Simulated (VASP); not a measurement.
All values below come from PBE GGA, VASP's PBE PAW potentials (set 64) (plane waves; VASP 6.6.1).

The input files of a VASP run:

**KPOINTS**
```
Regular mesh
0
G
1 1 1
0 0 0
```

### INCAR
```
SYSTEM  =  Ga35N36Si
PREC  =  Normal; ENCUT  =  400; LREAL  =  Auto
LASPH  =  .TRUE.; ISYM  =  0; NELECT  =  286.0
EDIFF  =  1E-5; NELM  =  100; NELMIN  =  4
ALGO  =  Fast; LMAXMIX  =  4
ISMEAR  =  0; SIGMA  =  0.05
GGA  =  PE
IBRION  =  2; NSW  =  60; ISIF  =  2
EDIFFG  =  -0.03
LWAVE  =  .TRUE.; LCHARG  =  .FALSE.
```

**POSCAR**
```
Ga35N36Si
1
    4.8683178927    -8.4321738171     0.0000000000
    4.8683178927     8.4321738171     0.0000000000
    0.0000000000     0.0000000000    10.5562839806
Ga N Si
35 36 1
Direct
  0.2222220000   0.1111110000   0.2500000000
  0.1111110000   0.2222220000   0.0000000000
  0.2222220000   0.1111110000   0.7500000000
  0.1075820000   0.2211740000   0.4992540000
  0.2161800000   0.4414330000   0.2457970000
  0.1111110000   0.5555560000   0.0000000000
  0.2260990000   0.4435850000   0.7485860000
  0.1102450000   0.5540330000   0.5045960000
  0.2222220000   0.7777780000   0.2500000000
  0.1111110000   0.8888890000   0.0000000000
  0.2222220000   0.7777780000   0.7500000000
  0.1111110000   0.8888890000   0.5000000000
  0.5555560000   0.1111110000   0.2500000000
  0.4444440000   0.2222220000   0.0000000000
  0.5555560000   0.1111110000   0.7500000000
  0.4461440000   0.2185300000   0.4976840000
  0.5575120000   0.4476160000   0.2539430000
  0.4444440000   0.5555560000   0.0000000000
  0.5498240000   0.4400290000   0.7534860000
  0.5602940000   0.7819460000   0.2489580000
  0.4444440000   0.8888890000   0.0000000000
  0.5493940000   0.7740510000   0.7528080000
  0.4446970000   0.8860930000   0.4977150000
  0.8888890000   0.1111110000   0.2500000000
  0.7777780000   0.2222220000   0.0000000000
  0.8888890000   0.1111110000   0.7500000000
  0.7777780000   0.2222220000   0.5000000000
  0.8888890000   0.4444440000   0.2500000000
  0.7777780000   0.5555560000   0.0000000000
  0.8888890000   0.4444440000   0.7500000000
  0.7758290000   0.5530480000   0.4974090000
  0.8888890000   0.7777780000   0.2500000000
  0.7777780000   0.8888890000   0.0000000000
  0.8888890000   0.7777780000   0.7500000000
  0.7772860000   0.8904000000   0.5000870000
  0.2222220000   0.1111110000   0.4385000000
  0.1111110000   0.2222220000   0.1885000000
  0.2222220000   0.1111110000   0.9385000000
  0.1111110000   0.2222220000   0.6885000000
  0.2230530000   0.4445900000   0.4340300000
  0.1111110000   0.5555560000   0.1885000000
  0.2222220000   0.4444440000   0.9385000000
  0.1111110000   0.5555560000   0.6885000000
  0.2222220000   0.7777780000   0.4385000000
  0.1111110000   0.8888890000   0.1885000000
  0.2222220000   0.7777780000   0.9385000000
  0.1111110000   0.8888890000   0.6885000000
  0.5555560000   0.1111110000   0.4385000000
  0.4444440000   0.2222220000   0.1885000000
  0.5555560000   0.1111110000   0.9385000000
  0.4444440000   0.2222220000   0.6885000000
  0.5519610000   0.4441200000   0.4357410000
  0.4444440000   0.5555560000   0.1885000000
  0.5555560000   0.4444440000   0.9385000000
  0.4470490000   0.5578830000   0.6904340000
  0.5553230000   0.7724720000   0.4391340000
  0.4444440000   0.8888890000   0.1885000000
  0.5555560000   0.7777780000   0.9385000000
  0.4444440000   0.8888890000   0.6885000000
  0.8888890000   0.1111110000   0.4385000000
  0.7777780000   0.2222220000   0.1885000000
  0.8888890000   0.1111110000   0.9385000000
  0.7777780000   0.2222220000   0.6885000000
  0.8888890000   0.4444440000   0.4385000000
  0.7777780000   0.5555560000   0.1885000000
  0.8888890000   0.4444440000   0.9385000000
  0.7777780000   0.5555560000   0.6885000000
  0.8888890000   0.7777780000   0.4385000000
  0.7777780000   0.8888890000   0.1885000000
  0.8888890000   0.7777780000   0.9385000000
  0.7777780000   0.8888890000   0.6885000000
  0.4397140000   0.5552520000   0.4992920000
```

POTCAR, in this order: Ga N Si (PBE.64 set). Program: vasp_gam.

The run wrote:

**OSZICAR**
```
...
RMM:  10    -0.446189982803E+03    0.56873E-05   -0.89901E-05   327   0.175E-02
   2 F= -.44618998E+03 E0= -.44615467E+03  d E =-.125499E+01
       N       E                     dE             d eps       ncg     rms          rms(c)
DAV:   1    -0.446204945486E+03   -0.14957E-01   -0.46009E+00   400   0.512E+00    0.551E-01
RMM:   2    -0.446210185191E+03   -0.52397E-02   -0.91753E-02   360   0.611E-01    0.218E-01
RMM:   3    -0.446209742576E+03    0.44261E-03   -0.12879E-02   370   0.228E-01    0.131E-01
RMM:   4    -0.446209577910E+03    0.16467E-03   -0.35780E-03   364   0.112E-01    0.538E-02
RMM:   5    -0.446209635284E+03   -0.57374E-04   -0.79088E-04   410   0.520E-02    0.340E-02
RMM:   6    -0.446209637169E+03   -0.18851E-05   -0.10627E-04   335   0.216E-02    0.156E-02
RMM:   7    -0.446209639388E+03   -0.22183E-05   -0.22808E-05   233   0.101E-02
   3 F= -.44620964E+03 E0= -.44617428E+03  d E =-.127464E+01
       N       E                     dE             d eps       ncg     rms          rms(c)
DAV:   1    -0.446352461202E+03   -0.14282E+00   -0.56276E+01   368   0.184E+01    0.209E+00
RMM:   2    -0.446431486469E+03   -0.79025E-01   -0.11991E+00   360   0.221E+00    0.726E-01
RMM:   3    -0.446433006553E+03   -0.15201E-02   -0.17310E-01   369   0.823E-01    0.480E-01
RMM:   4    -0.446430163927E+03    0.28426E-02   -0.34336E-02   363   0.380E-01    0.195E-01
RMM:   5    -0.446430587306E+03   -0.42338E-03   -0.84593E-03   402   0.180E-01    0.103E-01
RMM:   6    -0.446430653119E+03   -0.65813E-04   -0.14775E-03   382   0.758E-02    0.494E-02
RMM:   7    -0.446430666759E+03   -0.13640E-04   -0.31361E-04   384   0.359E-02    0.223E-02
RMM:   8    -0.446430673379E+03   -0.66202E-05   -0.78659E-05   317   0.178E-02
   4 F= -.44643067E+03 E0= -.44639624E+03  d E =-.221034E+00
       N       E                     dE             d eps       ncg     rms          rms(c)
DAV:   1    -0.446430676128E+03   -0.93695E-05   -0.82778E-04   408   0.707E-02    0.892E-03
RMM:   2    -0.446430676840E+03   -0.71112E-06   -0.14478E-05   229   0.796E-03    0.394E-03
RMM:   3    -0.446430676831E+03    0.85256E-08   -0.19240E-06   195   0.310E-03    0.241E-03
RMM:   4    -0.446430676844E+03   -0.13008E-07   -0.22942E-07   104   0.156E-03
   5 F= -.44643068E+03 E0= -.44639624E+03  d E =-.221037E+00
       N       E                     dE             d eps       ncg     rms          rms(c)
DAV:   1    -0.446468362861E+03   -0.37686E-01   -0.69583E+00   360   0.672E+00    0.558E-01
RMM:   2    -0.446477368822E+03   -0.90060E-02   -0.13972E-01   360   0.819E-01    0.260E-01
RMM:   3    -0.446477784949E+03   -0.41613E-03   -0.21906E-02   392   0.302E-01    0.186E-01
RMM:   4    -0.446477153970E+03    0.63098E-03   -0.45415E-03   362   0.141E-01    0.622E-02
RMM:   5    -0.446477164522E+03   -0.10553E-04   -0.97969E-04   394   0.645E-02    0.350E-02
RMM:   6    -0.446477169774E+03   -0.52514E-05   -0.32508E-04   388   0.313E-02    0.212E-02
RMM:   7    -0.446477166977E+03    0.27969E-05   -0.39331E-05   272   0.138E-02
   6 F= -.44647717E+03 E0= -.44644328E+03  d E =-.464901E-01
       N       E                     dE             d eps       ncg     rms          rms(c)
DAV:   1    -0.446477987792E+03   -0.81802E-03   -0.20251E-01   432   0.114E+00    0.962E-02
RMM:   2    -0.446478240605E+03   -0.25281E-03   -0.40688E-03   360   0.139E-01    0.436E-02
RMM:   3    -0.446478259034E+03   -0.18429E-04   -0.68281E-04   395   0.520E-02    0.314E-02
RMM:   4    -0.446478242495E+03    0.16539E-04   -0.12754E-04   354   0.239E-02    0.108E-02
RMM:   5    -0.446478242603E+03   -0.10731E-06   -0.26184E-05   237   0.111E-02
   7 F= -.44647824E+03 E0= -.44644446E+03  d E =-.475658E-01
       N       E                     dE             d eps       ncg     rms          rms(c)
DAV:   1    -0.446487150009E+03   -0.89075E-02   -0.38130E+00   360   0.494E+00    0.374E-01
RMM:   2    -0.446492105206E+03   -0.49552E-02   -0.65508E-02   360   0.545E-01    0.152E-01
RMM:   3    -0.446492365178E+03   -0.25997E-03   -0.93018E-03   376   0.203E-01    0.110E-01
RMM:   4    -0.446492135697E+03    0.22948E-03   -0.17581E-03   362   0.909E-02    0.431E-02
RMM:   5    -0.446492165289E+03   -0.29592E-04   -0.52253E-04   408   0.447E-02    0.208E-02
RMM:   6    -0.446492166905E+03   -0.16153E-05   -0.61027E-05   309   0.175E-02
   8 F= -.44649217E+03 E0= -.44645865E+03  d E =-.139243E-01
       N       E                     dE             d eps       ncg     rms          rms(c)
DAV:   1    -0.446492322538E+03   -0.15725E-03   -0.81514E-02   432   0.723E-01    0.558E-02
RMM:   2    -0.446492432463E+03   -0.10993E-03   -0.14409E-03   360   0.810E-02    0.225E-02
RMM:   3    -0.446492440185E+03   -0.77213E-05   -0.21957E-04   380   0.308E-02    0.163E-02
RMM:   4    -0.446492435600E+03    0.45841E-05   -0.38991E-05   270   0.136E-02
   9 F= -.44649244E+03 E0= -.44645896E+03  d E =-.141930E-01
       N       E                     dE             d eps       ncg     rms          rms(c)
DAV:   1    -0.446496187732E+03   -0.37475E-02   -0.80088E-01   360   0.229E+00    0.175E-01
RMM:   2    -0.446497234667E+03   -0.10469E-02   -0.14121E-02   360   0.270E-01    0.830E-02
RMM:   3    -0.446497335139E+03   -0.10047E-03   -0.23202E-03   392   0.100E-01    0.567E-02
RMM:   4    -0.446497280521E+03    0.54618E-04   -0.40716E-04   362   0.449E-02    0.188E-02
RMM:   5    -0.446497283108E+03   -0.25872E-05   -0.92204E-05   357   0.202E-02
  10 F= -.44649728E+03 E0= -.44646400E+03  d E =-.484751E-02
       N       E                     dE             d eps       ncg     rms          rms(c)
DAV:   1    -0.446497392728E+03   -0.11221E-03   -0.28394E-02   432   0.431E-01    0.348E-02
RMM:   2    -0.446497437087E+03   -0.44359E-04   -0.55252E-04   360   0.539E-02    0.176E-02
RMM:   3    -0.446497441939E+03   -0.48522E-05   -0.93092E-05   323   0.203E-02    0.122E-02
RMM:   4    -0.446497440132E+03    0.18073E-05   -0.18279E-05   218   0.955E-03
  11 F= -.44649744E+03 E0= -.44646419E+03  d E =-.500453E-02
       N       E                     dE             d eps       ncg     rms          rms(c)
DAV:   1    -0.446498226064E+03   -0.78412E-03   -0.31461E-01   360   0.143E+00    0.104E-01
RMM:   2    -0.446498646170E+03   -0.42011E-03   -0.54182E-03   360   0.160E-01    0.458E-02
RMM:   3    -0.446498686316E+03   -0.40146E-04   -0.86950E-04   388   0.605E-02    0.315E-02
RMM:   4    -0.446498668615E+03    0.17701E-04   -0.14118E-04   362   0.259E-02    0.111E-02
RMM:   5    -0.446498670993E+03   -0.23779E-05   -0.38550E-05   253   0.128E-02
  12 F= -.44649867E+03 E0= -.44646555E+03  d E =-.123086E-02
       N       E                     dE             d eps       ncg     rms          rms(c)
DAV:   1    -0.446498672261E+03   -0.36457E-05   -0.34096E-04   376   0.470E-02    0.497E-03
RMM:   2    -0.446498673248E+03   -0.98659E-06   -0.10026E-05   217   0.703E-03    0.263E-03
RMM:   3    -0.446498673425E+03   -0.17696E-06   -0.15842E-06   175   0.281E-03    0.172E-03
RMM:   4    -0.446498673469E+03   -0.44729E-07   -0.32577E-07   101   0.176E-03
  13 F= -.44649867E+03 E0= -.44646556E+03  d E =-.123334E-02
       N       E                     dE             d eps       ncg     rms          rms(c)
DAV:   1    -0.446499003689E+03   -0.33026E-03   -0.16409E-01   360   0.105E+00    0.725E-02
RMM:   2    -0.446499234705E+03   -0.23102E-03   -0.28452E-03   360   0.119E-01    0.324E-02
RMM:   3    -0.446499264282E+03   -0.29578E-04   -0.49039E-04   400   0.451E-02    0.241E-02
RMM:   4    -0.446499252395E+03    0.11887E-04   -0.70090E-05   358   0.191E-02    0.825E-03
RMM:   5    -0.446499252478E+03   -0.83181E-07   -0.16685E-05   223   0.915E-03
  14 F= -.44649925E+03 E0= -.44646605E+03  d E =-.579009E-03
```

### OUTCAR
```
------------------------ aborting loop because EDIFF is reached ----------------------------------------
  FORCE on cell =-STRESS in cart. coord.  units (eV):
  Direction    XX          YY          ZZ          XY          YZ          ZX
  --------------------------------------------------------------------------------------
  Total      -43.3523608    -42.9676861    -48.4118289     -0.0099845      0.0177028      0.0109929
  in kB      -80.1426677    -79.4315447    -89.4957748     -0.0184576      0.0327260      0.0203218
  external PRESSURE =     -83.0233291 kB  Pullay stress =       0.0000000 kB
  volume of cell :      866.68
      direct lattice vectors                 reciprocal lattice vectors
     4.868317893 -8.432173817  0.000000000     0.102704879 -0.059296690  0.000000000
     4.868317893  8.432173817  0.000000000     0.102704879  0.059296690  0.000000000
     0.000000000  0.000000000 10.556283981     0.000000000  0.000000000  0.094730305
  FREE ENERGIE OF THE ION-ELECTRON SYSTEM (eV)
  ---------------------------------------------------
  free  energy   TOTEN  =      -446.4992524783 eV

  energy  without entropy=     -446.4328551718  energy(sigma->0) =     -446.46605383

 reached required accuracy - stopping structural energy minimisation
```
(Selected blocks of OUTCAR.)

**CONTCAR**
```
Ga35N36Si
   1.00000000000000
     4.8683178927000004   -8.4321738171000007    0.0000000000000000
     4.8683178927000004    8.4321738171000007    0.0000000000000000
     0.0000000000000000    0.0000000000000000   10.5562839805999999
  Ga              N               Si
    35    36     1
Direct
     0.2221720867768996    0.1110147644625972    0.2500784684810882
     0.1115953262362791    0.2232335795644088    0.0001224130534494
     0.2217538610625701    0.1103275836606616    0.7505161664154140
     0.1127181844714431    0.2218255493419054    0.5006495953841211
     0.2249693310275884    0.4457982425293426    0.2509271308912598
     0.1116380122061703    0.5549740326352686    0.0001018560061587
     0.2216748815288190    0.4438807036193024    0.7470474525243103
     0.1126415875606414    0.5571249801585335    0.5009028719875125
     0.2220654147779995    0.7776428119082708    0.2502121143076766
     0.1110600468044713    0.8888475672090727    0.0005267126893857
     0.2218273109201294    0.7777216977451662    0.7506650880821212
     0.1108131606434401    0.8885340560304001    0.5000307862887634
     0.5556721326530589    0.1111079962312211    0.2505562615984610
     0.4448258604051643    0.2231841766024414    0.0002821456767090
     0.5552591438358464    0.1107291327789369    0.7504836849976388
     0.4421683555987163    0.2216885564793163    0.5007082160328463
     0.5537801531827129    0.4458204200462639    0.2510423287663034
     0.4443622092180734    0.5554810604122637    0.9991563875177844
     0.5550797623285793    0.4437863516445522    0.7470595374635335
     0.5539975900969930    0.7746500873879237    0.2510244724632899
     0.4448709775135964    0.8882161208442307    0.0003950412097724
     0.5551118953336893    0.7773903648045717    0.7471588553518996
     0.4421818922811960    0.8862640303225067    0.5007574407492522
     0.8887085589111029    0.1110765887518702    0.2504912749616976
     0.7777027824692073    0.2221515261073143    0.0003598026370064
     0.8886588159244484    0.1107832061240165    0.7504069403838463
     0.7776464983439542    0.2219807523653869    0.5008585161887673
     0.8886502925437213    0.4442818652416625    0.2505275278906383
     0.7765276396986225    0.5549883297609423    0.0003877065349303
     0.8885506066734815    0.4442916664983241    0.7504899711776658
     0.7771309138883392    0.5570363729591870    0.5008007336746382
     0.8887787252918788    0.7777599066181548    0.2502474542074111
     0.7765476915320469    0.8882248303497893    0.0002250520836485
     0.8888908249340763    0.7775679513975616    0.7506994988325690
     0.7772648021429965    0.8863751602723554    0.5009617295080360
     0.2218270478838851    0.1105171624820091    0.4377011323990874
     0.1118009590842723    0.2239116869061312    0.1893153593883215
     0.2223316688135111    0.1113590186885700    0.9386165717933788
     0.1109145573461047    0.2217947751036600    0.6879759881104163
     0.2418143429309393    0.4540903136078805    0.4442649979268412
     0.1116901457956643    0.5544906413780405    0.1893047338366746
     0.2233749197887989    0.4449777974456282    0.9350720969911793
     0.1108580652913272    0.5554058792908619    0.6881371393973660
     0.2218184600702420    0.7774479552934246    0.4378245215522838
     0.1109902990240287    0.8887733062433164    0.1882693187604915
     0.2223303148258585    0.7775180004836282    0.9387057733010628
     0.1106743004649024    0.8884130074543576    0.6883313579499186
     0.5549937166957482    0.1104528669706573    0.4386670109080101
     0.4453773812676796    0.2238740922423310    0.1894442481033376
     0.5549921562827874    0.1107326641360614    0.9386498331516633
     0.4439997958142258    0.2217045764342991    0.6880193396819425
     0.5450474475215371    0.4539588237800418    0.4443210968389755
     0.4442746738283174    0.5554757763081739    0.1861225098569116
     0.5547318482431441    0.4449153993260155    0.9351095574991727
     0.4440092465281719    0.5551153445197193    0.6702981117084194
     0.5451825963634397    0.7572014547908771    0.4442637550528376
     0.4453269526893537    0.8879974559424239    0.1895378767912470
     0.5547464830430596    0.7763626189206426    0.9351482741309046
     0.4440367036729648    0.8884677963813609    0.6880289747603707
     0.8886881642136701    0.1104605293417166    0.4386060486655795
     0.7777397341637086    0.2222000115439425    0.1881861104990602
     0.8890310143606542    0.1108072307400863    0.9385365396082918
     0.7775215745391377    0.2219481535062627    0.6887190442894818
     0.8886456747269856    0.4444733198687117    0.4386533612619984
     0.7758169762065251    0.5545343448086337    0.1895267654076418
     0.8889205683402689    0.4448438416759927    0.9386292135881804
     0.7774092324692671    0.5553587798706677    0.6880697261712061
     0.8886859458032662    0.7775113690834521    0.4378502376286206
     0.7758932498827112    0.8880108901099135    0.1893545066135537
     0.8884048278046256    0.7774571191864856    0.9387748728583226
     0.7774715401583633    0.8884486818262461    0.6881681602954592
     0.4439600852428853    0.5550362914420541    0.4998885972021210
```

**OUTCAR**
```
 val. band max:        2.6203030714   @ k =   0.0000   0.0000   0.0000

 cond. band min:       4.2895809487   @ k =   0.0000   0.0000   0.0000


 Fermi energy:         2.6234102681

 k-point     1 :       0.0000    0.0000    0.0000
  band No.  band energies     occupation
      1     -13.0006      2.00000
      2     -12.3132      2.00000
      3     -11.9607      2.00000
      4     -11.7782      2.00000
      5     -11.6235      2.00000
      6     -11.6217      2.00000
      7     -11.5089      2.00000
      8     -11.5085      2.00000
      9     -11.4967      2.00000
     10     -11.1354      2.00000
     11     -11.1104      2.00000
     12     -11.0470      2.00000
     13     -11.0458      2.00000
     14     -10.8746      2.00000
     15     -10.8730      2.00000
     16     -10.8532      2.00000
     17     -10.8525      2.00000
     18     -10.8512      2.00000
     19     -10.8511      2.00000
     20     -10.8459      2.00000
     21     -10.8324      2.00000
     22     -10.6927      2.00000
     23     -10.3625      2.00000
     24     -10.3605      2.00000
     25     -10.3098      2.00000
     26     -10.1617      2.00000
     27     -10.1469      2.00000
     28     -10.1316      2.00000
     29     -10.1316      2.00000
     30     -10.1234      2.00000
     31     -10.1188      2.00000
     32     -10.0510      2.00000
     33     -10.0495      2.00000
     34     -10.0050      2.00000
     35     -10.0047      2.00000
     36      -9.9926      2.00000
     37      -4.2499      2.00000
     38      -3.8982      2.00000
     39      -3.2500      2.00000
     40      -3.2493      2.00000
     41      -3.1588      2.00000
     42      -3.1468      2.00000
     43      -3.0207      2.00000
     44      -3.0203      2.00000
     45      -2.9749      2.00000
     46      -2.9740      2.00000
     47      -2.9479      2.00000
     48      -2.8929      2.00000
     49      -2.8924      2.00000
     50      -2.8003      2.00000
     51      -2.7849      2.00000
...
```

At this cut-off the stress carries a Pulay error, which pulls relaxed volumes low. The cell is charged, with a uniform compensating background. The supercell is sampled at Γ alone, which is coarse: total energies, pressure and levels can be off, energies of defects by several tenths of an eV.

The cell is a supercell with a defect, built from GaN (wurtzite): Si_Ga, charge +3. Si_Ga is a single donor, so beyond +1 the charge comes from the valence band: here two holes are spread over its top three levels, which are partly filled. This is no true +3 state of the defect, and the printed band edges don't part filled from empty levels. The run is not spin-polarised, so no state with unpaired spins was tried.
